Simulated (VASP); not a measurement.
Computed with PBE GGA, VASP's PBE PAW potentials (set 64) (plane waves; VASP).

Input for VASP

**KPOINTS**
```
K-points
0
G
  1 1 1
0 0 0
```

### POSCAR
```
Zr32O63
1
   10.3674804413     0.0000000000    -0.0163799211
    0.0000000000    10.5040182350     0.0000000000
   -1.7745291979     0.0000000000    10.5784995491
Zr O
32 63
Direct
  0.3625712126   0.4792500801   0.3938763681
  0.1380365486   0.0216388690   0.1046914903
  0.1394634590   0.2278257967   0.3545644986
  0.3609841516   0.2718360634   0.1451388385
  0.3617797861   0.4787530292   0.8940526806
  0.1384490739   0.0217247266   0.6049377091
  0.1382461926   0.2278201345   0.8544036159
  0.3622563418   0.2734563642   0.6430818755
  0.3616381785   0.9777744832   0.3953645742
  0.1378193946   0.5217115506   0.1043675125
  0.1383466485   0.7286319354   0.3543853367
  0.3615025621   0.7712258819   0.1456127502
  0.3615856379   0.9779613746   0.8953374550
  0.1395373155   0.5224638512   0.6050021617
  0.1381400389   0.7283858509   0.8548873318
  0.3612991648   0.7716666857   0.6454378062
  0.8628052507   0.4777891065   0.3951831810
  0.6378544429   0.0220928041   0.1049979564
  0.6376138217   0.2283664800   0.3558874555
  0.8616689253   0.2712066495   0.1458205800
  0.8615594107   0.4782049502   0.8955528052
  0.6382485861   0.0215380172   0.6044299684
  0.6385878348   0.2289567162   0.8536751165
  0.8620128268   0.2719680004   0.6451401964
  0.8616029024   0.9782697599   0.3954907795
  0.6382969719   0.5211706710   0.1048437372
  0.6382934745   0.7272774384   0.3553896024
  0.8612238129   0.7717049173   0.1455901727
  0.8611973340   0.9782880446   0.8957755790
  0.6397230352   0.5216000919   0.6048331923
  0.6383207469   0.7276618729   0.8548903390
  0.8617118217   0.7719614489   0.6456959293
  0.0341254461   0.0838510976   0.4223196726
  0.4657406595   0.4151729395   0.0768699354
  0.4647380139   0.3329247959   0.3299920963
  0.0341950903   0.1658301273   0.1731584365
  0.2753321253   0.1292063766   0.0120005008
  0.2334228836   0.3702855070   0.4902581822
  0.2223561627   0.3783464545   0.2371599958
  0.2758824208   0.1208400984   0.2621157961
  0.0338066523   0.0837776540   0.9225167111
  0.4670430456   0.3370327014   0.8221640493
  0.0339042807   0.1662272228   0.6722287645
  0.2757383703   0.1282918286   0.5120183420
  0.2244477410   0.3711851469   0.9870602366
  0.2244895602   0.3788065566   0.7370337351
  0.2749295899   0.1201809972   0.7624443094
  0.0353436715   0.5825169160   0.4220594557
  0.4659016065   0.9165951972   0.0781348522
  0.4651160491   0.8315064443   0.3291495764
  0.0332481910   0.6659945887   0.1722531440
  0.2757914477   0.6288632091   0.0113193992
  0.2241014292   0.8712791147   0.4884810335
  0.2244678278   0.8794537256   0.2384080848
  0.2745961455   0.6226312615   0.2608124104
  0.0341769510   0.5831660773   0.9219874285
  0.4659949242   0.9164448335   0.5787554266
  0.4661371756   0.8335833010   0.8274521900
  0.0343747884   0.6661988976   0.6721751965
  0.2752006097   0.6298780251   0.5115321040
  0.2243012696   0.8710093949   0.9885074319
  0.2242411483   0.8783199446   0.7384960079
  0.2753108392   0.6216736554   0.7617101844
  0.5345485564   0.0818018696   0.4211995642
  0.9651035903   0.4161692566   0.0776871435
  0.9668399769   0.3333848972   0.3281690840
  0.5340798277   0.1670414355   0.1727140546
  0.7754385341   0.1288486259   0.0118293533
  0.7249884922   0.3715941727   0.4889794277
  0.7246150482   0.3785167698   0.2388948859
  0.7751145914   0.1209333032   0.2621521130
  0.5336057611   0.0849434640   0.9208061977
  0.9672219686   0.4158566990   0.5773442284
  0.9648979476   0.3334075240   0.8273982618
  0.5358995344   0.1720447070   0.6670530346
  0.7755125676   0.1292085714   0.5118126142
  0.7236450369   0.3706537831   0.9881473827
  0.7232696457   0.3788899876   0.7373742604
  0.7748709586   0.1207753348   0.7618876879
  0.5346572325   0.5802129522   0.4257215472
  0.9655046882   0.9163166402   0.0779252798
  0.9653662940   0.8334790254   0.3277352762
  0.5336618949   0.6647708862   0.1739563969
  0.7755663694   0.6286877721   0.0119093144
  0.7238534762   0.8711733514   0.4887729849
  0.7233655371   0.8786534202   0.2388013111
  0.7753830993   0.6205765572   0.2620673796
  0.5342542994   0.5838477826   0.9233864191
  0.9655151752   0.9164736211   0.5778629929
  0.9655249907   0.8337909739   0.8277539089
  0.5319371462   0.6614938576   0.6734689907
  0.7752475331   0.6294293858   0.5113553708
  0.7240413827   0.8709263732   0.9885639594
  0.7237272224   0.8785960129   0.7384810779
  0.7763995989   0.6217052497   0.7624822112
```

**INCAR**
```
SYSTEM = Zr32O63
PREC = Normal; ENCUT = 400; LREAL = Auto
LASPH = .TRUE.; ISYM = 0; NELECT = 763.0
EDIFF = 1E-6; NELM = 100; NELMIN = 4
ALGO = Fast; LMAXMIX = 4
ISMEAR = 0; SIGMA = 0.05
GGA = PE
ISPIN = 2; NUPDOWN = 1
LWAVE = .TRUE.; LCHARG = .FALSE.; LORBIT = 11
LHYPERFINE = .TRUE.
```

POTCAR, in this order: Zr_sv O (PBE.64 set). Program: vasp_gam. Read from the step before: WAVECAR. The INCAR's line for the spin-polarised start is left out here.

The resulting files:

**OSZICAR**
```
       N       E                     dE             d eps       ncg     rms          rms(c)
DAV:   1    -0.901723740708E+03   -0.90172E+03   -0.81180E-05  2043   0.837E-03    0.391E-03
RMM:   2    -0.901723740696E+03    0.12180E-07   -0.38698E-06  1786   0.286E-03    0.202E-03
RMM:   3    -0.901723740792E+03   -0.96159E-07   -0.14979E-06  1440   0.143E-03    0.100E-03
RMM:   4    -0.901723740815E+03   -0.22890E-07   -0.30244E-07  1333   0.824E-04
   1 F= -.90172374E+03 E0= -.90172350E+03  d E =-.480894E-03  mag=     1.0000
```

### OUTCAR
```
------------------------ aborting loop because EDIFF is reached ----------------------------------------
  FORCE on cell =-STRESS in cart. coord.  units (eV):
  Direction    XX          YY          ZZ          XY          YZ          ZX
  --------------------------------------------------------------------------------------
  Total      -30.0412646    -25.2738105    -23.0172407     -0.0691970      0.5256579     -2.5621343
  in kB      -41.7918067    -35.1595785    -32.0203589     -0.0962632      0.7312673     -3.5643048
  external PRESSURE =     -36.3239147 kB  Pullay stress =       0.0000000 kB
  volume of cell :     1151.70
      direct lattice vectors                 reciprocal lattice vectors
    10.367480441  0.000000000 -0.016379921     0.096481021  0.000000000  0.016184563
     0.000000000 10.504018235  0.000000000     0.000000000  0.095201663  0.000000000
    -1.774529198  0.000000000 10.578499549     0.000149393  0.000000000  0.094556425
 POSITION                                       TOTAL-FORCE (eV/Angst)
 -----------------------------------------------------------------------------------
      3.06000      5.03405      4.16068         0.000039     -0.011306      0.008595
      1.24531      0.22730      1.10522         0.004933     -0.001401     -0.004114
      0.81670      2.39309      3.74848         0.001612     -0.000944      0.008976
      3.48494      2.85537      1.52944         0.015374      0.008036      0.004314
      2.16422      5.02883      9.45181         0.003333     -0.010034      0.004662
      0.36189      0.22820      6.39707         0.013139      0.010545     -0.011670
     -0.08290      2.39303      9.03604         0.000973      0.003341     -0.009658
      2.61452      2.87239      6.79691        -0.002251      0.013039     -0.006331
      3.04769     10.27056      4.17644         0.001173      0.009410      0.016168
      1.24364      5.48007      1.10179        -0.002253     -0.003334     -0.004088
      0.80544      7.65356      3.74660        -0.000508     -0.010711      0.006216
      3.48948      8.10097      1.53444        -0.011104     -0.010900      0.003994
      2.15993     10.27252      9.46540         0.011481      0.015327     -0.007214
      0.37306      5.48797      6.39773         0.004808     -0.002803      0.000887
     -0.08486      7.65098      9.04116        -0.003690     -0.006437      0.004754
      2.60041      8.10560      6.82185         0.007803      0.000699     -0.010648
      8.24385      5.01871      4.16631        -0.006504      0.003719      0.001885
      6.42662      0.23206      1.10027         0.010311      0.016328     -0.004321
      5.97892      2.39877      3.75431         0.002275     -0.001319     -0.005201
      8.67457      2.84876      1.52845        -0.017817      0.010514     -0.016529
      7.34302      5.02307      9.45949        -0.007749      0.001378      0.005714
      5.54445      0.22624      6.38351        -0.001446      0.002301     -0.001866
      5.10568      2.40497      9.02014         0.003717      0.003191      0.000329
      7.79208      2.85676      6.81050        -0.003024      0.000716      0.006208
      8.23084     10.27576      4.16959        -0.015570      0.003476      0.006428
      6.43148      5.47439      1.09863         0.003483     -0.004873     -0.002589
      5.98685      7.63934      3.74903         0.002122     -0.011027      0.014270
      8.67037      8.10600      1.52602        -0.011701     -0.011675      0.002819
      7.33887     10.27596      9.46186        -0.001326     -0.001892     -0.007736
      5.55902      5.47890      6.38775        -0.002918      0.001400      0.003646
      5.10075      7.64337      9.03300         0.004576     -0.005554     -0.001078
      7.78797      8.10870      6.81638        -0.006440     -0.003318      0.000308
     -0.39562      0.88077      4.46695         0.004253      0.001328      0.003482
      4.69215      4.36098      0.80554         0.004743     -0.002297     -0.006385
      4.23258      3.49705      3.48321         0.004646     -0.000260     -0.011478
      0.04724      1.74188      1.83120         0.000652     -0.008520     -0.004496
      2.83321      1.35719      0.12244         0.003520     -0.002834     -0.004445
      1.55003      3.88949      5.18237        -0.002647     -0.001849      0.001418
      1.88443      3.97416      2.50515        -0.001725     -0.010924     -0.010129
      2.39507      1.26931      2.76827         0.002346     -0.002671     -0.018870
     -1.28654      0.88000      9.75829        -0.008956     -0.009116      0.011105
      3.38311      3.54020      8.68961         0.011637      0.015027     -0.012785
     -0.84139      1.74605      7.11062        -0.004267     -0.000771      0.012810
      1.95012      1.34758      5.41187         0.005313      0.007972     -0.007119
      0.57539      3.89894     10.43794        -0.004646     -0.008056      0.002803
      1.01950      3.97899      7.79303         0.007531      0.007725     -0.000276
      1.49735      1.26238      8.06101         0.007296     -0.005627     -0.002668
     -0.38253      6.11877      4.46418        -0.008113      0.009163      0.002377
      4.69157      9.62793      0.81892        -0.005886     -0.007249     -0.002514
      4.23800      8.73416      3.47429         0.003248     -0.004945     -0.010539
      0.03903      6.99562      1.82164         0.001514     -0.000388     -0.000539
      2.83918      6.60559      0.11522         0.004933      0.009618     -0.000526
      1.45654      9.15193      5.16373        -0.003308     -0.003345      0.003968
      1.90410      9.23780      2.51832        -0.001815     -0.000864     -0.004428
      2.38405      6.54013      2.75451        -0.003052     -0.000215     -0.003898
     -1.28176      6.12559      9.75268        -0.005552      0.007417      0.007513
      3.80417      9.62635      6.11473         0.005103      0.007510      0.008541
      3.36433      8.75597      8.74557        -0.007691      0.001864     -0.001331
     -0.83641      6.99777      7.11004        -0.008833     -0.000491     -0.000743
      1.94541      6.61625      5.40673        -0.000806      0.003719     -0.002468
      0.57130      9.14910     10.45325        -0.002019      0.001668      0.005849
      1.01433      9.22589      7.80851        -0.003540     -0.002699      0.003433
      1.50260      6.53007      8.05324         0.001149      0.000893     -0.001044
      4.79449      0.85925      4.44690        -0.000843     -0.011192      0.001703
      9.86783      4.37145      0.80601         0.008287     -0.004427     -0.000944
      9.44135      3.50188      3.45570         0.006872      0.003207     -0.005189
      5.23058      1.75461      1.81831        -0.003252     -0.008874      0.001067
      8.01835      1.35343      0.11244         0.003188     -0.008356      0.001272
      6.64860      3.90323      5.16079        -0.003189      0.005204      0.005288
      7.08851      3.97595      2.51528        -0.003167     -0.000206      0.004780
      7.57079      1.27029      2.76048         0.006288     -0.007009     -0.001876
      3.89815      0.89225      9.73201        -0.019923     -0.007487      0.005014
      9.00314      4.36817      6.09159         0.001294     -0.000981     -0.006672
      8.53532      3.50212      8.73683         0.019181     -0.001905     -0.011014
      4.37222      1.80716      7.04764         0.002280     -0.014444     -0.004432
      7.13188      1.35721      5.40151         0.000102     -0.004734      0.003502
      5.74888      3.89335     10.44126         0.008047      0.001445     -0.007804
      6.18999      3.97987      7.78847         0.004187     -0.005599      0.004554
      6.68147      1.26863      8.04694         0.003960     -0.001559     -0.005781
      4.78759      6.09457      4.49474        -0.006081      0.003126      0.006397
      9.87157      9.62501      0.80852         0.003275      0.001949      0.001972
      9.42684      8.75488      3.45113         0.010286      0.001810     -0.002669
      5.22404      6.98277      1.83146        -0.013184      0.010417      0.004326
      8.01954      6.60375      0.11328        -0.007077      0.003352      0.005055
      6.63719      9.15082      5.15863         0.000067      0.000860      0.006826
      7.07572      9.22939      2.51431        -0.001484     -0.005201      0.005157
      7.57372      6.51855      2.75958        -0.001412     -0.000305      0.003834
      3.90029      6.13275      9.75929        -0.016502      0.018575      0.010611
      8.98452      9.62666      6.09711         0.018569      0.005691      0.003538
      8.54119      8.75816      8.74058         0.005494      0.004371     -0.000692
      4.31976      6.94834      7.11558        -0.008148      0.006719     -0.003249
      7.12995      6.61154      5.39667        -0.007888     -0.001187      0.005733
      5.75225      9.14823     10.44566        -0.003340     -0.003467      0.004211
      6.19277      9.22879      7.80017        -0.001201      0.017396     -0.002819
      6.69626      6.53040      8.05320         0.003437     -0.003865      0.004555
 -----------------------------------------------------------------------------------
...
```
(Selected blocks of OUTCAR.)

File OUTCAR:
```
 val. band max:        9.1732154626   @ k =   0.0000   0.0000   0.0000

 cond. band min:       9.2358555043   @ k =   0.0000   0.0000   0.0000


 Fermi energy:         9.2743986633

 spin component 1

 k-point     1 :       0.0000    0.0000    0.0000
  band No.  band energies     occupation
      1     -42.0046      1.00000
      2     -41.9961      1.00000
      3     -41.9873      1.00000
      4     -41.9785      1.00000
      5     -41.9754      1.00000
      6     -41.9715      1.00000
      7     -41.9699      1.00000
      8     -41.9676      1.00000
      9     -41.9666      1.00000
     10     -41.9638      1.00000
     11     -41.9618      1.00000
     12     -41.9596      1.00000
     13     -41.9582      1.00000
     14     -41.9547      1.00000
     15     -41.9529      1.00000
     16     -41.9508      1.00000
     17     -41.9496      1.00000
     18     -41.9462      1.00000
     19     -41.9450      1.00000
     20     -41.9432      1.00000
     21     -41.9418      1.00000
     22     -41.9406      1.00000
     23     -41.9384      1.00000
     24     -41.9379      1.00000
     25     -41.9348      1.00000
     26     -41.9310      1.00000
     27     -41.9288      1.00000
     28     -41.9276      1.00000
     29     -41.9225      1.00000
     30     -41.8166      1.00000
     31     -41.7639      1.00000
     32     -41.5669      1.00000
     33     -20.5765      1.00000
     34     -20.5442      1.00000
     35     -20.5386      1.00000
     36     -20.5193      1.00000
     37     -20.5162      1.00000
     38     -20.4993      1.00000
     39     -20.4899      1.00000
     40     -20.4829      1.00000
     41     -20.4474      1.00000
     42     -20.4446      1.00000
     43     -20.4437      1.00000
     44     -20.4376      1.00000
     45     -20.4269      1.00000
     46     -20.4059      1.00000
     47     -20.3954      1.00000
     48     -20.3797      1.00000
     49     -20.3657      1.00000
...
```

At this cut-off the stress carries a Pulay error, which pulls relaxed volumes low. The cell is charged, with a uniform compensating background.  The supercell is sampled at Γ alone, which is coarse: total energies, pressure and levels can be off, energies of defects by several tenths of an eV. The run has a spin-polarised start.

The cell is a supercell of monoclinic ZrO2 (baddeleyite, P2_1/c) with one oxygen vacancy, charge -1. The extra electron isn't bound at the vacancy in this run: its spin spreads over all the Zr atoms, as for an electron in the conduction band. The "val. band max" in OUTCAR is this electron's level, not the top of the valence band, so the small gap printed there isn't that of ZrO2.
